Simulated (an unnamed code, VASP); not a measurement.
# BAs in two plane-wave programs, part 2 of 2

Wanted: the spread between two codes on one cell, functional and k mesh.  The cell comes out of the VASP series on this material, whose earlier steps may have relaxed, scaled or displaced it; both programs get it as it stands.

VASP 6.6.1 and the unnamed code.

So far. Step 2 (VASP: single point, PBE): The run ends at a pressure of -0.10 GPa. Step 3 (unnamed code: single point, PBE): The run ends at a pressure of -0.62 GPa.

## Step 7: unnamed code: band structure, PBE

Level of this step: the unnamed code beside VASP: Kohn-Sham DFT, plane waves, PBE (unnamed code).

The same cell, functional, mesh and smearing now go to the unnamed code, which takes its cutoff from its data sets.

input.yaml

```yaml
crystal:
  lattice:
    - [3.4061100361, 0.0, 0.0]
    - [0.0, 4.816967008, 0.0]
    - [0.0, 0.0, 29.6244401444]
  atoms:
    - { symbol: B, position: [0.0, 0.0518304601, 0.282600421] }
    - { symbol: B, position: [0.5, 0.4907544117, 0.3266081595] }
    - { symbol: B, position: [0.0, 0.9930474695, 0.3851159957] }
    - { symbol: B, position: [0.5, 0.4917196189, 0.4422832037] }
    - { symbol: B, position: [0.0, 0.9924799998, 0.5] }
    - { symbol: B, position: [0.5, 0.4917196189, 0.5577167963] }
    - { symbol: B, position: [0.0, 0.9930474695, 0.6148840043] }
    - { symbol: B, position: [0.5, 0.4907544117, 0.6733918405] }
    - { symbol: B, position: [0.0, 0.0518304601, 0.717399579] }
    - { symbol: As, position: [0.0, 0.7360766841, 0.3270410621] }
    - { symbol: As, position: [0.5, 0.2593455053, 0.263824136] }
    - { symbol: As, position: [0.0, 0.7420174434, 0.4424350038] }
    - { symbol: As, position: [0.5, 0.2426185782, 0.3843439957] }
    - { symbol: As, position: [0.0, 0.7420174434, 0.5575649962] }
    - { symbol: As, position: [0.5, 0.2426996577, 0.5] }
    - { symbol: As, position: [0.0, 0.7360766841, 0.6729589379] }
    - { symbol: As, position: [0.5, 0.2426185782, 0.6156560043] }
    - { symbol: As, position: [0.5, 0.2593455053, 0.736175864] }
hamiltonian:
  xc: pbe
  pseudopotentials: { kind: paw }
kpoints:
  mp_grid: { grid: [7, 5, 1] }
  band_path:
    path:
      - [0.0, 0.0, 0.0]
      - [0.07692, 0.0, 0.0]
      - [0.15385, 0.0, 0.0]
      - [0.26923, 0.0, 0.0]
      - [0.34615, 0.0, 0.0]
      - [0.42308, 0.0, 0.0]
      - [0.5, 0.0, 0.0]
      - [0.5, 0.07692, 0.0]
      - [0.5, 0.19231, 0.0]
      - [0.5, 0.26923, 0.0]
      - [0.5, 0.34615, 0.0]
      - [0.5, 0.46154, 0.0]
      - [0.5, 0.5, 0.0]
      - [0.42308, 0.5, 0.0]
      - [0.30769, 0.5, 0.0]
      - [0.23077, 0.5, 0.0]
      - [0.11538, 0.5, 0.0]
      - [0.03846, 0.5, 0.0]
      - [0.0, 0.5, 0.0]
      - [0.0, 0.38462, 0.0]
      - [0.0, 0.30769, 0.0]
      - [0.0, 0.23077, 0.0]
      - [0.0, 0.11538, 0.0]
      - [0.0, 0.03846, 0.0]
      - [0.03846, 0.03846, 0.0]
      - [0.11538, 0.11538, 0.0]
      - [0.19231, 0.19231, 0.0]
      - [0.30769, 0.30769, 0.0]
      - [0.38462, 0.38462, 0.0]
      - [0.5, 0.5, 0.0]
    npoints: 1
scf:
  occupations: { method: gaussian, width: 0.03 }
  n_extra_bands: 15
efield:
  axis: 3
  dipole_correction: true
  ramp_width: 0.04
output:
  forces: true
  eigenvalues: true
  write_density: true
  write_potential: true
  elf: true
  volumetric_format: npy
```

Run with:

```sh
$ dft run input.yaml --threads 8 --pin off --max-ram 18432MiB --backend cpu --events-out ev --progress --plain --runs-dir out
```

Numbers of over 12 decimals in the logs are rounded to 6 here.

Log:

```text
[...]
Crystal: 18 atoms, lattice volume = 486.052 Å³
Basis set: ecut = 420 eV, 9453 PW (Γ), exchange–correlation on 48×72×400 points (8 copies of the dense FFT grid, shifted against one another)
Bands: 96, of which v1, the nominal top of the filled ones, is band 81 counted from 1 (80 counted from 0)
Symmetry: 2 space group operations
[...]
k-point 0: bands = [... 77 lower, 2.7309, 2.8126, 2.9375, 3.0223, 4.5587, 4.7904, 4.8090, 5.2131, ... 11 higher]
  k-point 1: bands = [... 77 lower, 2.2676, 2.2964, 2.4793, 2.7093, 4.3549, 4.5860, 4.9419, 5.3575, ... 11 higher]
  k-point 2: bands = [... 77 lower, 1.4942, 1.5459, 2.0796, 2.1512, 4.0531, 4.2064, 5.1151, 5.8063, ... 11 higher]
  k-point 11: bands = [... 77 lower, 1.2306, 1.2513, 1.9399, 2.1081, 4.0333, 4.1898, 6.1188, 6.2537, ... 11 higher]
[key lines of the parts left out:]
SCF converged after 9 iterations
Free energy (F): -45105.945420 eV
Fermi energy:    3.243811 eV
Dipole field:    D = -0.000086 V/Å  (p = -0.000232 e·Å, saw-weighted, corrected)
Work function:   Φ+ = 4.8523 eV   Φ− = 4.8497 eV
```

Wall time 44 s (8 threads of Arm Neoverse N1, shared host); peak memory 2.8 GiB; 5.7 min of CPU time.

## Step 8: Differences

What differs besides the data sets and the points named for the pairs above, as far as they apply: the data sets hold 162 valence electrons in the unnamed code (default PAW (the set named soft_2) files) and 72 in VASP; the cutoff is 420 eV in the unnamed code and 360 eV in VASP (PREC = Normal, projectors in real space). Total energies have different zeros and are not compared.

Both answers:

```csv
quantity,unnamed code,VASP,difference
gap over the path points (eV),0.306,0.291,+0.015
```

Levels at points of the path, from each program's valence-band top (eV; 4 filled, then empty):

| k (reciprocal lattice) | unnamed code | VASP |
| --- | --- | --- |
| 0.000 0.000 0.000 | -0.29 -0.21 -0.09 0.00 1.54 1.77 1.79 | -0.29 -0.21 -0.08 0.00 1.53 1.75 1.78 |
| 0.077 0.000 0.000 | -0.67 -0.53 -0.35 -0.27 1.62 1.94 2.22 | -0.67 -0.53 -0.35 -0.27 1.61 1.93 2.20 |
| 0.154 0.000 0.000 | -1.47 -1.26 -0.76 -0.54 1.56 1.85 2.64 | -1.47 -1.26 -0.76 -0.54 1.55 1.84 2.63 |
| 0.269 0.000 0.000 | -2.20 -1.66 -1.29 -0.92 1.23 1.41 2.02 | -2.21 -1.65 -1.28 -0.93 1.22 1.40 2.01 |
| 0.346 0.000 0.000 | -2.42 -1.84 -1.41 -1.12 0.83 1.02 1.67 | -2.43 -1.84 -1.41 -1.12 0.82 1.01 1.66 |
| 0.423 0.000 0.000 | -2.58 -2.03 -1.38 -1.18 0.47 0.57 1.70 | -2.58 -2.03 -1.37 -1.17 0.45 0.56 1.69 |
| 0.500 0.000 0.000 | -2.45 -2.22 -1.32 -1.14 0.31 0.36 1.67 | -2.46 -2.23 -1.31 -1.14 0.29 0.34 1.66 |
| 0.500 0.077 0.000 | -2.40 -2.22 -1.31 -1.13 0.34 0.42 1.82 | -2.41 -2.23 -1.30 -1.12 0.32 0.41 1.80 |
| 0.500 0.192 0.000 | -2.22 -2.20 -1.23 -1.06 0.54 0.67 2.16 | -2.22 -2.21 -1.22 -1.05 0.53 0.66 2.14 |
| 0.500 0.269 0.000 | -2.20 -2.05 -1.15 -1.00 0.75 0.87 2.59 | -2.21 -2.06 -1.14 -0.99 0.74 0.85 2.58 |

At this near-relaxed geometry the largest component of a force difference is 63 meV/Å. Among the levels compared (up to four filled and three empty ones at each point), filled levels agree within 11 meV and empty ones within 15 meV.

## Step 9: Further runs

The difference is large enough to ask for its cause, so further runs change the set-up of one program at a time, as the table lists.

```
                                        run  r.m.s. force difference (meV/Å)
                                   as above                               16
   unnamed's larger PAW set (cutoff 760 eV)                               16
norm-conserving potentials (cutoff 1143 eV)                               16
```

Wall times of the further runs, in the table's order: the unnamed code 2 min and the unnamed code 3 min, on 8 threads of Arm Neoverse N1, shared host.

## Step 10: Summary of results

| Quantity | Value |
| --- | --- |
| difference in gap on the k mesh (single point, PBE) | 0.013 eV |
| difference in pressure (single point, PBE) | -0.52 GPa |
| r.m.s. force difference (band structure, PBE) | 16 meV/Å |

The r.m.s. force difference is 16 meV/Å (band structure, PBE), beyond the 12 meV/Å picked in this series as the mark of a large difference. For single point, PBE: no further run halves the difference in gap on the k mesh; only the unnamed code's side was varied. The all-electron run, which needs no data set, lies 0.015 eV from VASP and 0.0025 eV from the unnamed code's PAW result, so it sides with the unnamed code. For band structure, PBE: no further run halves the r.m.s. force difference; only the unnamed code's side was varied, and the unnamed code's runs with other potentials lie closer to each other than to VASP, which for this quantity points to VASP's side; this was not tested here. How closely two codes agree says nothing of how well the functional describes the real material.

[Lines on the potential files, build, host, timing and source positions are cut from VASP's logs without a mark.]

[Logs are printed without paths, hosts, clocks, repeated set-up lines and the standing remarks that a program may print on its own settings, such as how far it seeks lower states.]

[Hosts, paths, dates, database ids (printed as entryN), source tags and the programs' standing remarks are cut or masked in the printed files.]
